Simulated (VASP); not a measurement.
```
CELL_PARAMETERS angstrom
      5.05188     0.00000     0.00000
      0.00000     5.32952     0.00000
      0.00000     0.00000    24.21640
ATOMIC_POSITIONS crystal
  Si 0.00000 0.91667 0.65883
  Si 0.50000 0.58333 0.65883
  Si 0.00000 0.41667 0.59530
  Si 0.50000 0.08333 0.59530
  Si 0.00000 0.91667 0.53177
  Si 0.50000 0.58333 0.53177
  Si 0.00000 0.41667 0.46823
  Si 0.50000 0.08333 0.46823
  Si 0.00000 0.91667 0.40470
  Si 0.50000 0.58333 0.40470
  Si 0.00000 0.41667 0.34117
  Si 0.50000 0.08333 0.34117
  C  0.37500 0.91667 0.65883
  C  0.87500 0.58333 0.65883
  C  0.37500 0.41667 0.59530
  C  0.87500 0.08333 0.59530
  C  0.37500 0.91667 0.53177
  C  0.87500 0.58333 0.53177
  C  0.37500 0.41667 0.46823
  C  0.87500 0.08333 0.46823
  C  0.37500 0.91667 0.40470
  C  0.87500 0.58333 0.40470
  C  0.37500 0.41667 0.34117
  C  0.87500 0.08333 0.34117
```

All values below come from PBEsol GGA, VASP's PBE PAW potentials (set 64) (plane waves; VASP). Run with PREC = Normal, LREAL = Auto, EDIFF = 1E-5, 450 eV cut-off, 4×4×1 Γ-centred mesh, Gaussian smearing of 0.050 eV, potentials Si C.

Task: The ions are relaxed. What does this cell relax into?

Result: 
```
CELL_PARAMETERS angstrom
      5.05188     0.00000     0.00000
      0.00000     5.32952     0.00000
      0.00000     0.00000    24.21640
ATOMIC_POSITIONS crystal
  Si 0.01768 0.88419 0.64997
  Si 0.51768 0.61581 0.64997
  Si 0.99731 0.41601 0.59725
  Si 0.49731 0.08399 0.59725
  Si 0.00066 0.91562 0.53150
  Si 0.50066 0.58438 0.53150
  Si 0.00066 0.41562 0.46850
  Si 0.50066 0.08438 0.46850
  Si 0.99731 0.91601 0.40275
  Si 0.49731 0.58399 0.40275
  Si 0.01768 0.38419 0.35003
  Si 0.51768 0.11581 0.35003
  C  0.36161 0.91443 0.65768
  C  0.86161 0.58557 0.65768
  C  0.37128 0.41377 0.59592
  C  0.87128 0.08623 0.59592
  C  0.37647 0.91826 0.53185
  C  0.87647 0.58174 0.53185
  C  0.37647 0.41826 0.46815
  C  0.87647 0.08174 0.46815
  C  0.37128 0.91377 0.40408
  C  0.87128 0.58623 0.40408
  C  0.36161 0.41443 0.34232
  C  0.86161 0.08557 0.34232
```

Task: How much energy does the relaxation gain?

Result: The energy (σ→0) changes by -80.2 meV/atom, in 18 ionic steps.

The cell is a thin slab with vacuum, built from SiC (wurtzite, the rare 2H polytype): (110) face.
